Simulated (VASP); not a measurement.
All values below come from PW91 GGA, VASP's PBE PAW potentials (set 64) (plane waves; VASP).

The input files of a VASP run:

**POSCAR**
```
HfS2
1
    1.8258623598    -3.1624861556     0.0000000000
    1.8258623598     3.1624861556     0.0000000000
   -0.0000000000    -0.0000000000     6.9212570255
Hf S
1 2
Direct
  0.0000000000   0.0000000000   0.0000000000
  0.3333330000   0.6666670000   0.2079918505
  0.6666670000   0.3333330000   0.7920081495
```

File KPOINTS:
```
Automatic mesh
0
G
  6 6 3
```

**INCAR**
```
! general
SYSTEM =HfS2
PREC   =Accurate
ENCUT  =520
LREAL  =.FALSE.
LASPH  =.TRUE.

! electronic loop
EDIFF  =1E-6
NELM   =100
ALGO   =Normal
LMAXMIX=6

! smearing
ISMEAR =0
SIGMA  =0.05

! functional
GGA    =91

! ions
IBRION =2
NSW    =60
ISIF   =3
EDIFFG =-0.02

! output
LWAVE  =.FALSE.
LCHARG =.FALSE.
```

POTCAR, in this order: Hf_pv S (PBE.64 set). Program: vasp_std.

Without a dispersion term in the relaxation, distances and binding between the weakly bound layers, chains or molecules are unreliable, and so is what depends on them.

Q: Predict the energy per atom (σ→0).

A: 
The energy per atom (σ→0) is -7648 meV/atom.

File OSZICAR:
```
...
DAV:   9    -0.229438568405E+02    0.21812E-02   -0.30409E-02   726   0.116E+00    0.880E-01
DAV:  10    -0.229439442203E+02   -0.87380E-04   -0.32155E-03   713   0.324E-01    0.311E-01
DAV:  11    -0.229440836723E+02   -0.13945E-03   -0.52047E-04   644   0.145E-01    0.290E-01
DAV:  12    -0.229440760060E+02    0.76663E-05   -0.83606E-05   706   0.552E-02    0.787E-02
DAV:  13    -0.229440834914E+02   -0.74854E-05   -0.12562E-05   587   0.266E-02    0.191E-02
DAV:  14    -0.229440858489E+02   -0.23575E-05   -0.31027E-06   675   0.143E-02    0.678E-03
DAV:  15    -0.229440859503E+02   -0.10139E-06   -0.27428E-07   451   0.455E-03
   1 F= -.22944086E+02 E0= -.22944086E+02  d E =-.229441E+02
```

The compound is HfS2 in the 1T layered structure. It was relaxed first, which changed the volume by +20 %. The start is the result of an earlier pass.
